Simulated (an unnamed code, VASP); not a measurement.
# K10Ca5Si31B10O87 (glassy 67SiO2-11B2O3-11CaO-11K2O (mol %)) in two plane-wave programs, part 2 of 2

Aim: how closely do two programs agree when they are given the same cell, functional and k mesh? Of the first pair: The structure shown is the start of the unnamed-code relaxation below; VASP solves that cell, so the two are compared at the walk's first step.

VASP 6.6.1 and the unnamed code.

So far. Step 3 (VASP: single point, PBE, start cell, pair 1): The run ends at a pressure of -1.21 GPa, with forces up to 0.42 eV/Å.

## 4. Side by side

Known differences besides the potentials themselves: fixed occupations in the unnamed code, narrow Gaussian smearing in VASP; the cutoff is 420 eV in the unnamed code and 520 eV in VASP (PREC = Accurate, projectors in real space). Total energies have different zeros and are not compared.

Forces on 9 of the 143 atoms, those with the largest forces and the largest differences (eV/Å; atoms numbered as in POSCAR):

```csv
atom,"unnamed code x, y, z","VASP x, y, z"
Si5,"0.249, -0.060, 0.210","0.147, -0.067, 0.146"
Si12,"0.291, -0.062, 0.237","0.327, -0.087, 0.211"
Si13,"-0.383, 0.052, 0.052","-0.379, 0.043, 0.098"
Si14,"-0.187, -0.015, -0.229","-0.099, -0.011, -0.191"
Si21,"-0.335, 0.081, 0.066","-0.344, 0.119, 0.074"
O87,"0.300, -0.011, 0.228","0.224, -0.008, 0.173"
O119,"-0.441, -0.034, -0.213","-0.336, -0.019, -0.142"
O135,"0.380, 0.057, 0.182","0.301, 0.042, 0.137"
O136,"-0.440, -0.137, 0.147","-0.366, -0.132, 0.148"
```

The forces differ by 25 meV/Å r.m.s., which is 23.0 % of the r.m.s. force of 0.109 eV/Å (both taken over all components).

## 5. The unnamed code: relaxation, PBE

This run makes the geometry at which the two programs are then compared.

The structure compared here is the end of the unnamed-code relaxation.

This is the run of step 2 again, met here at its other cell.

## 6. VASP: single point, PBE, relaxed atoms in a fixed cell, pair 2

The same cell, functional and mesh now go to VASP, with its own data sets.

The input, INCAR:

```
SYSTEM = K10Ca5Si31B10O87
PREC = Accurate
ENCUT = 600
EDIFF = 1E-06
NELM = 120
ISMEAR = 0
SIGMA = 0.01
LREAL = Auto
ALGO = Normal
GGA = PE
NBANDS = 508
LORBIT = 11
LWAVE = .FALSE.
LCHARG = .FALSE.
ISIF = 2
LASPH = .TRUE.
GGA_COMPAT = .FALSE.
EFERMI = MIDGAP
```

The input, POSCAR:

```
K10Ca5Si31B10O87
1.0
   12.8017100000      0.1505500000      0.0069500000
    0.1520600000     12.4434200000      0.4470600000
    0.0070200000      0.4470600000     12.8727700000
Si B Ca K O
31 10 5 10 87
Direct
    0.4871600000      0.5130500000      0.5687400000
    0.6768200000      0.3932200000      0.4777400000
    0.5940700000      0.1520100000      0.9881500000
    0.4535700000      0.3294400000      0.0949300000
    0.4968400000      0.6336000000      0.7853900000
    0.1388400000      0.3018300000      0.7465100000
    0.2842600000      0.6344000000      0.2334300000
    0.0015000000      0.3135000000      0.3584700000
    0.2615700000      0.0138100000      0.6051700000
    0.9200100000      0.1962900000      0.7673400000
    0.8934200000      0.4938400000      0.4885100000
    0.0636000000      0.1776500000      0.0676400000
    0.3051400000      0.1491800000      0.0850000000
    0.0832200000      0.9179400000      0.7318600000
    0.2824700000      0.3877500000      0.5589700000
    0.7945300000      0.3883600000      0.8444000000
    0.8123600000      0.3856200000      0.0812200000
    0.6335800000      0.3631000000      0.2374400000
    0.2056200000      0.6117900000      0.5062800000
    0.1494100000      0.9701900000      0.4113500000
    0.3682100000      0.4383700000      0.8956100000
    0.1309900000      0.6726500000      0.7353100000
    0.9796400000      0.0007800000      0.9180800000
    0.9766600000      0.5032000000      0.7281300000
    0.0418500000      0.4226800000      0.0514000000
    0.4033100000      0.0339500000      0.9221200000
    0.4945900000      0.8825100000      0.4012200000
    0.3383300000      0.0642100000      0.3164400000
    0.9498800000      0.6331900000      0.2926200000
    0.7053500000      0.1239700000      0.1999400000
[... 107 atom lines left out ...]
    0.6348400000      0.4054800000      0.3563300000
    0.9454600000      0.3899500000      0.4421700000
    0.1633600000      0.0131000000      0.6870300000
    0.3287800000      0.6590200000      0.1177200000
    0.5152700000      0.0475000000      0.9850100000
    0.2328300000      0.5124700000      0.2674900000
```

The input, KPOINTS:

```
Automatic mesh
0
Gamma
1 1 1
0 0 0
```

Potentials, in the order of the species: Si, B, Ca_sv, K_sv and O (PBE family, release 64).

Launch:

```bash
export OMP_NUM_THREADS=3
mpirun -np 1 vasp_gam
```

Numbers of over 12 decimals in the logs are rounded to 6 here.

Log:

```text
[... set-up lines as in an earlier step ...]
 entering main loop
       N       E                     dE             d eps       ncg     rms          rms(c)
DAV:   1     0.929055247615E+04    0.92906E+04   -0.51485E+05  1016   0.179E+03
DAV:   2    -0.247750764618E+03   -0.95383E+04   -0.91573E+04  1260   0.449E+02
DAV:   3    -0.116525717611E+04   -0.91751E+03   -0.91090E+03  1216   0.149E+02
DAV:   4    -0.119904301995E+04   -0.33786E+02   -0.33645E+02  1280   0.286E+01
[...]
DAV:  18    -0.106044273523E+04    0.73550E-05   -0.33642E-05  1192   0.950E-03    0.162E-02
DAV:  19    -0.106044273350E+04    0.17281E-05   -0.17808E-05  1328   0.101E-02    0.664E-03
DAV:  20    -0.106044273365E+04   -0.14646E-06   -0.72757E-06  1184   0.705E-03
   1 F= -.10604427E+04 E0= -.10604427E+04  d E =0.000000E+00
```

OUTCAR, selected parts (step 6):

```text
  Total       -9.4951049     -3.6717344     -2.7244691     -0.0026141      0.7098723     -0.0248295
  in kB       -7.4290835     -2.8728089     -2.1316572     -0.0020453      0.5554126     -0.0194269
  external PRESSURE =      -4.1445165 kB  Pullay stress =       0.0000000 kB

  FREE ENERGIE OF THE ION-ELECTRON SYSTEM (eV)
  ---------------------------------------------------
  free  energy   TOTEN  =     -1060.4427336495 eV

  energy  without entropy=    -1060.4427336495  energy(sigma->0) =    -1060.44273365

[... 1 part as in an earlier step ...]

[... 2 further parts left out ...]
[key lines of the parts left out:]
E-fermi :   3.1451
```

The run ends at a pressure of -0.41 GPa, with forces up to 0.13 eV/Å.

## 7. Comparison

What differs besides the data sets and the points named for the pairs above, as far as they apply: the cutoff is 420 eV in the unnamed code and 600 eV in VASP (PREC = Accurate, projectors in real space). Total energies have different zeros and are not compared.

The two programs side by side:

```csv
quantity,unnamed code,VASP,difference
pressure (GPa),-0.40,-0.41,+0.01
gap on the k mesh (eV),3.435,3.433,+0.002
```

Forces on 8 of the 143 atoms, those with the largest forces and the largest differences (eV/Å; atoms numbered as in POSCAR):

```csv
atom,"unnamed code x, y, z","VASP x, y, z"
Si4,"0.026, 0.033, 0.043","0.052, 0.081, 0.041"
Si5,"-0.007, 0.014, -0.002","-0.109, 0.006, -0.066"
Si14,"-0.009, 0.000, -0.006","0.076, 0.005, 0.036"
Si17,"-0.021, 0.003, -0.008","-0.063, 0.075, -0.010"
Si18,"-0.013, 0.005, 0.037","-0.029, 0.046, 0.079"
O87,"0.005, 0.002, -0.006","-0.071, -0.002, -0.064"
O119,"-0.003, 0.000, -0.002","0.098, 0.012, 0.069"
O135,"-0.005, 0.002, -0.002","-0.083, -0.012, -0.045"
```

The forces differ by 25 meV/Å r.m.s., which is 84.7 % of the r.m.s. force of 0.029 eV/Å (both taken over all components). A gap on the mesh is an upper bound, since the band edges may lie between its points.

## 8. Outcome

```json
{
  "r.m.s. force difference (single point, PBE, start cell, pair 1)": "25 meV/Å",
  "r.m.s. force difference (single point, PBE, relaxed atoms in a fixed cell, pair 2)": "25 meV/Å"
}
```

What this shows: The r.m.s. force difference is 25 meV/Å (single point, PBE, start cell, pair 1), beyond the 12 meV/Å picked in this series as the mark of a large difference. What causes the difference of the single point, PBE, start cell, pair 1 pair stays open here. What causes the difference of the single point, PBE, relaxed atoms in a fixed cell, pair 2 pair stays open here. Such differences can come from data sets, numerical settings and the points named under the comparisons, not from the functional's error against experiment.

[Lines on the potential files, build, host, timing and source positions are cut from VASP's logs without a mark.]

[Logs are printed without paths, hosts, clocks, repeated set-up lines and the standing remarks that a program may print on its own settings, such as how far it seeks lower states.]

[Hosts, paths, dates, database ids (printed as entryN), source tags and the programs' standing remarks are cut or masked in the printed files.]

[VASP runs that did not converge can be left out without a line of their own.]
